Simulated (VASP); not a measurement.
These are PBE GGA, VASP's PBE PAW potentials (set 64) (plane waves; VASP 6.6.1) values and carry that method's errors.

Input for VASP

INCAR:
```
SYSTEM=Cs
PREC=Accurate; ENCUT=400; LREAL=F
LASPH=T; NELECT=9.02
EDIFF=1E-6; NELM=100; ALGO=Normal
LMAXMIX=4
ISMEAR=0; SIGMA=0.05
GGA=PE
ISIF=2
LWAVE=F; LCHARG=F
```

**KPOINTS**
```
K-points
0
gamma
  8 8 8
0 0 0
```

File POSCAR:
```
Cs
1
   -3.0100520000     2.9596220000     3.0152290000
    3.0100520000    -2.9596220000     3.0152290000
    3.0100520000     2.9596220000    -3.0152290000
Cs
1
Direct
  0.0000000000   0.0000000000   0.0000000000
```

POTCAR, in this order: Cs_sv (PBE.64 set). Program: vasp_std.

Output

**OSZICAR**
```
       N       E                     dE             d eps       ncg     rms          rms(c)
DAV:   1     0.487005420911E+02    0.48701E+02   -0.26525E+03  1520   0.650E+02
DAV:   2     0.299060840984E+01   -0.45710E+02   -0.45305E+02  1992   0.118E+02
DAV:   3    -0.781845952280E+00   -0.37725E+01   -0.37703E+01  1568   0.409E+01
DAV:   4    -0.825085916044E+00   -0.43240E-01   -0.43232E-01  2840   0.528E+00
DAV:   5    -0.825116627853E+00   -0.30712E-04   -0.30711E-04  1864   0.842E-02    0.137E-01
DAV:   6    -0.826286630121E+00   -0.11700E-02   -0.13513E-03  2672   0.220E-01    0.903E-02
DAV:   7    -0.826859937568E+00   -0.57331E-03   -0.43747E-03  1928   0.391E-01    0.415E-02
DAV:   8    -0.826936347991E+00   -0.76410E-04   -0.26596E-04  2240   0.113E-01    0.116E-02
DAV:   9    -0.826936701251E+00   -0.35326E-06   -0.76505E-05  2296   0.506E-02    0.314E-03
DAV:  10    -0.826935060454E+00    0.16408E-05   -0.49639E-06  2424   0.136E-02    0.427E-04
DAV:  11    -0.826935087429E+00   -0.26975E-07   -0.47995E-08  1632   0.142E-03
   1 F= -.82693509E+00 E0= -.82488304E+00  d E =-.410409E-02
```

OUTCAR:
```
------------------------ aborting loop because EDIFF is reached ----------------------------------------
  FORCE on cell =-STRESS in cart. coord.  units (eV):
  Direction    XX          YY          ZZ          XY          YZ          ZX
  --------------------------------------------------------------------------------------
  Total        0.1716258      0.1725159      0.1718737     -0.0000000      0.0000000      0.0000000
  in kB        2.5591910      2.5724627      2.5628865     -0.0000000      0.0000000      0.0000000
  external PRESSURE =       2.5648468 kB  Pullay stress =       0.0000000 kB
  volume of cell :      107.45
      direct lattice vectors                 reciprocal lattice vectors
    -3.010052000  2.959622000  3.015229000     0.000000000  0.168940493  0.165824884
     3.010052000 -2.959622000  3.015229000     0.166110087  0.000000000  0.165824884
     3.010052000  2.959622000 -3.015229000     0.166110087  0.168940493  0.000000000
 POSITION                                       TOTAL-FORCE (eV/Angst)
 -----------------------------------------------------------------------------------
      0.00000      0.00000      0.00000        -0.000000     -0.000000      0.000000
 -----------------------------------------------------------------------------------
    total drift:                               -0.000000      0.000000      0.000000
  FREE ENERGIE OF THE ION-ELECTRON SYSTEM (eV)
  ---------------------------------------------------
  free  energy   TOTEN  =        -0.8269350874 eV

  energy  without entropy=       -0.8228309931  energy(sigma->0) =       -0.82488304
```
(Selected blocks of OUTCAR.)

The cell is charged, with a uniform compensating background.

The compound is Cs in the bcc structure. The cell was not relaxed at this level, and the lattice is slightly strained from cubic to body-centred orthorhombic. The run is one of a series of settings (ISMEAR = 0, NELECT = 9.02, SIGMA = 0.05 against the base run), some of them coarse on purpose.
